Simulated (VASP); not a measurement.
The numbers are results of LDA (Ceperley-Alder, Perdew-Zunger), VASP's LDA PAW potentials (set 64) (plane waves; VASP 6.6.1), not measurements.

Input for VASP

File KPOINTS:
```
Automatic mesh
0
Gamma
11 11 11
0 0 0
```

**INCAR**
```
LREAL = F   # projection in real space or not
NELM = 100   # most electronic steps
PREC = Accurate
EDIFF = 1E-6
ISMEAR = -1
NSW = 50   # most ionic steps
LASPH = T   # aspherical one-centre terms
SIGMA = 0.1   # width (eV)
LWAVE = F
ISIF = 3   # ions, shape and volume
SYSTEM = Al2O
EDIFFG = -0.01
IBRION = 2
LCHARG = F
ALGO = Normal
ENCUT = 400
```

### POSCAR
```
Al2O
1.0
  0.0000000000   2.4900000000   2.4900000000
  2.4900000000   0.0000000000   2.4900000000
  2.4900000000   2.4900000000   0.0000000000
O Al
1 2
Cart
  0.0000000000   0.0000000000   0.0000000000
  1.2450000000   1.2450000000   1.2450000000
  3.7350000000   3.7350000000   3.7350000000
```

POTCAR, in this order: O Al (LDA.64 set). Program: vasp_std.

Output

**OUTCAR**
```
 ion  position               nearest neighbor table
   1  0.000  0.000  0.000-   3 2.16   3 2.16   3 2.16   2 2.16   3 2.16   2 2.16   2 2.16   2 2.16
  LATTYP: Found a face centered cubic cell.
 ALAT       =     4.9800000000
 Subroutine PRICEL returns:
 Original cell was already a primitive cell.
 Subroutine GETGRP returns: Found 48 space group operations
The static configuration has the point symmetry O_h .
The dynamic configuration has the point symmetry O_h .
 Subroutine INISYM returns: Found 48 space group operations
 Subroutine IBZKPT returns following result:
 Found     56 irreducible k-points:

 Following reciprocal coordinates:
            Coordinates               Weight
  0.000000  0.000000  0.000000      1.000000
  0.090909  0.000000  0.000000      8.000000
  0.181818  0.000000  0.000000      8.000000
  0.272727  0.000000  0.000000      8.000000
  0.363636  0.000000  0.000000      8.000000
  0.454545  0.000000  0.000000      8.000000
  0.090909  0.090909  0.000000      6.000000
  0.181818  0.090909  0.000000     24.000000
  0.272727  0.090909  0.000000     24.000000
  0.363636  0.090909  0.000000     24.000000
  0.454545  0.090909  0.000000     24.000000
 -0.454545  0.090909  0.000000     24.000000
 -0.363636  0.090909  0.000000     24.000000
 -0.272727  0.090909  0.000000     24.000000
 -0.181818  0.090909  0.000000     24.000000
 -0.090909  0.090909  0.000000     12.000000
  0.181818  0.181818  0.000000      6.000000
  0.272727  0.181818  0.000000     24.000000
  0.363636  0.181818  0.000000     24.000000
  0.454545  0.181818  0.000000     24.000000
 -0.454545  0.181818  0.000000     24.000000
 -0.363636  0.181818  0.000000     24.000000
 -0.272727  0.181818  0.000000     24.000000
 -0.181818  0.181818  0.000000     12.000000
  0.272727  0.272727  0.000000      6.000000
  0.363636  0.272727  0.000000     24.000000
  0.454545  0.272727  0.000000     24.000000
 -0.454545  0.272727  0.000000     24.000000
 -0.363636  0.272727  0.000000     24.000000
 -0.272727  0.272727  0.000000     12.000000
  0.363636  0.363636  0.000000      6.000000
  0.454545  0.363636  0.000000     24.000000
 -0.454545  0.363636  0.000000     24.000000
 -0.363636  0.363636  0.000000     12.000000
  0.454545  0.454545  0.000000      6.000000
 -0.454545  0.454545  0.000000     12.000000
  0.272727  0.181818  0.090909     24.000000
  0.363636  0.181818  0.090909     48.000000
  0.454545  0.181818  0.090909     48.000000
 -0.454545  0.181818  0.090909     48.000000
   k-points           NKPTS =     56   k-points in BZ     NKDIM =     56   number of bands    NBANDS=     10
   number of dos      NEDOS =    301   number of ions     NIONS =      3
   total plane-waves  NPLWV =  13824
   dimension x,y,z NGX =    24 NGY =   24 NGZ =   24
   dimension x,y,z NGXF=    48 NGYF=   48 NGZF=   48
   ions per type =               1   2
   PREC   = accura    normal or accurate (medium, high low for compatibility)
   ISTART =      0    job   : 0-new  1-cont  2-samecut
   ICHARG =      2    charge: 1-file 2-atom 10-const
   ISPIN  =      1    spin polarized calculation?
   LNONCOLLINEAR =      F non collinear calculations
   LSORBIT =      F    spin-orbit coupling
   INIWAV =      1    electr: 0-lowe 1-rand  2-diag
   ENCUT  =  400.0 eV  29.40 Ry    5.42 a.u.   5.74  5.74  5.74*2*pi/ulx,y,z
   NELM   =    100;   NELMIN=  2; NELMDL= -5     # of ELM steps
   EDIFF  = 0.1E-05   stopping-criterion for ELM
   LREAL  =      F    real-space projection
   NLSPLINE    = F    spline interpolate recip. space projectors
   LMAXMIX     =    2 max onsite mixed and CHGCAR
   VOSKOWN=      0    Vosko Wilk Nusair interpolation
...
```

OSZICAR:
```
...
DAV:   7    -0.130634560275E+02   -0.25425E-02   -0.30346E-02  1216   0.109E+00    0.420E-01
DAV:   8    -0.130604884053E+02    0.29676E-02   -0.16778E-02  1260   0.789E-01    0.100E-02
DAV:   9    -0.130605153299E+02   -0.26925E-04   -0.26022E-04  1150   0.139E-01    0.850E-03
DAV:  10    -0.130605157577E+02   -0.42773E-06   -0.26050E-06  1146   0.139E-02
   2 F= -.13060516E+02 E0= -.13015139E+02  d E =-.541383E+00
       N       E                     dE             d eps       ncg     rms          rms(c)
DAV:   1    -0.160991655396E+02   -0.30387E+01   -0.41882E+01  1158   0.587E+01    0.128E+01
DAV:   2    -0.148531820405E+02    0.12460E+01   -0.40959E+01  1210   0.409E+01    0.718E+00
DAV:   3    -0.136181614476E+02    0.12350E+01   -0.57919E+00  1180   0.179E+01    0.106E+00
DAV:   4    -0.136104020947E+02    0.77594E-02   -0.72782E-01  1136   0.603E+00    0.153E+00
DAV:   5    -0.135769517500E+02    0.33450E-01   -0.32160E-01  1198   0.374E+00    0.401E-01
DAV:   6    -0.135758544653E+02    0.10973E-02   -0.76451E-03  1132   0.724E-01    0.306E-01
DAV:   7    -0.135754008622E+02    0.45360E-03   -0.11495E-03  1182   0.260E-01    0.142E-01
DAV:   8    -0.135750503566E+02    0.35051E-03   -0.14112E-03  1192   0.243E-01    0.292E-02
DAV:   9    -0.135750461168E+02    0.42398E-05   -0.78942E-05  1158   0.791E-02    0.144E-02
DAV:  10    -0.135750458474E+02    0.26942E-06   -0.10455E-06   660   0.834E-03
   3 F= -.13575046E+02 E0= -.13537992E+02  d E =-.105591E+01
       N       E                     dE             d eps       ncg     rms          rms(c)
DAV:   1    -0.135767982553E+02   -0.17521E-02   -0.28112E-02  1162   0.151E+00    0.340E-01
DAV:   2    -0.135759210365E+02    0.87722E-03   -0.28327E-02  1214   0.117E+00    0.201E-01
DAV:   3    -0.135750638165E+02    0.85722E-03   -0.51220E-03  1264   0.484E-01    0.223E-02
DAV:   4    -0.135750523854E+02    0.11431E-04   -0.12327E-04  1132   0.927E-02    0.171E-02
DAV:   5    -0.135750474198E+02    0.49656E-05   -0.20953E-05  1156   0.334E-02    0.309E-03
DAV:   6    -0.135750474194E+02    0.37642E-09   -0.53239E-07   574   0.580E-03
   4 F= -.13575047E+02 E0= -.13538148E+02  d E =-.105591E+01
       N       E                     dE             d eps       ncg     rms          rms(c)
DAV:   1    -0.135750498189E+02   -0.23991E-05   -0.11213E-06   568   0.958E-03    0.225E-03
DAV:   2    -0.135750497749E+02    0.44047E-07   -0.10249E-06   566   0.751E-03
   5 F= -.13575050E+02 E0= -.13538148E+02  d E =-.235548E-05
       N       E                     dE             d eps       ncg     rms          rms(c)
DAV:   1    -0.135750571676E+02   -0.73487E-05   -0.11883E-05  1078   0.301E-02    0.658E-03
DAV:   2    -0.135750568459E+02    0.32168E-06   -0.10069E-05  1034   0.222E-02    0.377E-03
DAV:   3    -0.135750564950E+02    0.35096E-06   -0.17379E-06   566   0.911E-03
   6 F= -.13575056E+02 E0= -.13538153E+02  d E =-.907557E-05
       N       E                     dE             d eps       ncg     rms          rms(c)
DAV:   1    -0.135750565584E+02    0.28753E-06   -0.15749E-07   560   0.346E-03    0.543E-04
DAV:   2    -0.135750565634E+02   -0.49696E-08   -0.43330E-08   560   0.153E-03
   7 F= -.13575057E+02 E0= -.13538153E+02  d E =-.684025E-07
       N       E                     dE             d eps       ncg     rms          rms(c)
DAV:   1    -0.135750566614E+02   -0.10299E-06   -0.10464E-08   560   0.725E-04    0.157E-04
DAV:   2    -0.135750566625E+02   -0.11582E-08   -0.17855E-09   560   0.314E-04
   8 F= -.13575057E+02 E0= -.13538154E+02  d E =-.167584E-06
       N       E                     dE             d eps       ncg     rms          rms(c)
DAV:   1    -0.135750568573E+02   -0.19594E-06   -0.93915E-09   560   0.842E-04    0.215E-04
DAV:   2    -0.135750568570E+02    0.33106E-09   -0.80778E-09   560   0.676E-04
   9 F= -.13575057E+02 E0= -.13538154E+02  d E =-.362038E-06
       N       E                     dE             d eps       ncg     rms          rms(c)
DAV:   1    -0.135750572455E+02   -0.38812E-06   -0.42258E-08   560   0.181E-03    0.372E-04
DAV:   2    -0.135750572456E+02   -0.15689E-09   -0.27771E-08   560   0.125E-03
  10 F= -.13575057E+02 E0= -.13538154E+02  d E =-.750650E-06
       N       E                     dE             d eps       ncg     rms          rms(c)
DAV:   1    -0.135750580242E+02   -0.77875E-06   -0.16061E-07   560   0.351E-03    0.729E-04
DAV:   2    -0.135750580199E+02    0.43456E-08   -0.10938E-07   560   0.247E-03
  11 F= -.13575058E+02 E0= -.13538154E+02  d E =-.152490E-05
       N       E                     dE             d eps       ncg     rms          rms(c)
DAV:   1    -0.135750595800E+02   -0.15558E-05   -0.64056E-07   560   0.701E-03    0.145E-03
DAV:   2    -0.135750595625E+02    0.17506E-07   -0.43527E-07   560   0.492E-03
  12 F= -.13575060E+02 E0= -.13538154E+02  d E =-.306759E-05
       N       E                     dE             d eps       ncg     rms          rms(c)
DAV:   1    -0.135750627007E+02   -0.31207E-05   -0.25783E-06   664   0.140E-02    0.293E-03
DAV:   2    -0.135750626240E+02    0.76736E-07   -0.18154E-06   560   0.994E-03
  13 F= -.13575063E+02 E0= -.13538155E+02  d E =-.612904E-05
       N       E                     dE             d eps       ncg     rms          rms(c)
DAV:   1    -0.135750689994E+02   -0.62987E-05   -0.10843E-05  1050   0.282E-02    0.613E-03
DAV:   2    -0.135750687161E+02    0.28334E-06   -0.86670E-06  1024   0.207E-02
  14 F= -.13575069E+02 E0= -.13538155E+02  d E =-.122211E-04
       N       E                     dE             d eps       ncg     rms          rms(c)
DAV:   1    -0.135750817844E+02   -0.12785E-04   -0.48377E-05  1184   0.598E-02    0.125E-02
DAV:   2    -0.135750806011E+02    0.11833E-05   -0.35856E-05  1108   0.421E-02    0.698E-03
DAV:   3    -0.135750794447E+02    0.11565E-05   -0.64602E-06   976   0.171E-02    0.104E-03
DAV:   4    -0.135750794705E+02   -0.25841E-07   -0.16248E-07   560   0.344E-03
  15 F= -.13575079E+02 E0= -.13538166E+02  d E =-.229755E-04
       N       E                     dE             d eps       ncg     rms          rms(c)
DAV:   1    -0.135751076254E+02   -0.28181E-04   -0.13974E-04  1172   0.107E-01    0.242E-02
DAV:   2    -0.135751031486E+02    0.44768E-05   -0.14340E-04  1210   0.835E-02    0.143E-02
DAV:   3    -0.135750986639E+02    0.44847E-05   -0.26095E-05  1116   0.345E-02    0.160E-03
DAV:   4    -0.135750987070E+02   -0.43135E-07   -0.55302E-07   580   0.649E-03
  16 F= -.13575099E+02 E0= -.13538174E+02  d E =-.422121E-04
       N       E                     dE             d eps       ncg     rms          rms(c)
DAV:   1    -0.135751614812E+02   -0.62817E-04   -0.56035E-04  1166   0.213E-01    0.484E-02
DAV:   2    -0.135751435468E+02    0.17934E-04   -0.57368E-04  1214   0.167E-01    0.287E-02
DAV:   3    -0.135751258993E+02    0.17647E-04   -0.10454E-04  1252   0.689E-02    0.319E-03
DAV:   4    -0.135751258891E+02    0.10195E-07   -0.23382E-06   964   0.130E-02
  17 F= -.13575126E+02 E0= -.13538180E+02  d E =-.693942E-04
       N       E                     dE             d eps       ncg     rms          rms(c)
DAV:   1    -0.135752768448E+02   -0.15095E-03   -0.22306E-03  1162   0.425E-01    0.966E-02
DAV:   2    -0.135752053818E+02    0.71463E-04   -0.22867E-03  1212   0.333E-01    0.573E-02
DAV:   3    -0.135751355385E+02    0.69843E-04   -0.41784E-04  1262   0.138E-01    0.638E-03
DAV:   4    -0.135751351145E+02    0.42400E-06   -0.93560E-06  1116   0.259E-02
  18 F= -.13575135E+02 E0= -.13538145E+02  d E =-.786195E-04
```

OUTCAR:
```
------------------------ aborting loop because EDIFF is reached ----------------------------------------
  FORCE on cell =-STRESS in cart. coord.  units (eV):
  Direction    XX          YY          ZZ          XY          YZ          ZX
  --------------------------------------------------------------------------------------
  Total       -0.0056708     -0.0056708     -0.0056708      0.0000000     -0.0000000      0.0000000
  in kB       -0.2316129     -0.2316129     -0.2316129      0.0000000     -0.0000000      0.0000000
  external PRESSURE =      -0.2316129 kB  Pullay stress =       0.0000000 kB
  volume of cell :       39.23
      direct lattice vectors                 reciprocal lattice vectors
     0.000000000  2.696832703  2.696832703    -0.185402676  0.185402676  0.185402676
     2.696832703  0.000000000  2.696832703     0.185402676 -0.185402676  0.185402676
     2.696832703  2.696832703  0.000000000     0.185402676  0.185402676 -0.185402676
 POSITION                                       TOTAL-FORCE (eV/Angst)
 -----------------------------------------------------------------------------------
      0.00000      2.69683      2.69683        -0.000000      0.000000     -0.000000
      1.34842      1.34842      1.34842         0.000000      0.000000      0.000000
      4.04525      4.04525      4.04525        -0.000000     -0.000000     -0.000000
 -----------------------------------------------------------------------------------
    total drift:                               -0.000000     -0.000000      0.000000
  FREE ENERGIE OF THE ION-ELECTRON SYSTEM (eV)
  ---------------------------------------------------
  free  energy   TOTEN  =       -13.5751351145 eV

  energy  without entropy=      -13.5011552158  energy(sigma->0) =      -13.53814517

 reached required accuracy - stopping structural energy minimisation
```
(Selected blocks of OUTCAR.)

CONTCAR:
```
Al2O
   1.00000000000000
     0.0000000000000000    2.6968327027750916    2.6968327027750916
     2.6968327027750916    0.0000000000000000    2.6968327027750916
     2.6968327027750916    2.6968327027750916    0.0000000000000000
  O               Al
     1     2
Direct
     1.0000000000000000    0.0000000000000000    0.0000000000000000
     0.2500000000000000    0.2500000000000000    0.2500000000000000
     0.7500000000000000    0.7500000000000000    0.7500000000000000
```

At this cut-off the stress carries a Pulay error, which pulls relaxed volumes low. Energy and stress use the plane-wave basis of the starting cell. As the cell grows this much, the effective cut-off falls well below 400 eV, so the final energy and volume need a fresh run from the relaxed cell.

The structure comes from a measured Al2O entry (Fm-3m) of the Crystallography Open Database, whose conditions weren't checked. This run relaxes it, and the cell swells from 30.9 to 39.2 Å³. That is far more than LDA's usual miss in volume, so the entry's cell or composition is doubtful, or it belongs to high pressure. Don't take this structure for an established phase of Al2O at ambient pressure. Symmetry was kept, so distortions that lower it aren't found. The run is one of a series of settings (EDIFFG = -0.01, IBRION = 2, ISIF = 3, NSW = 50 against the base run), some of them coarse on purpose.
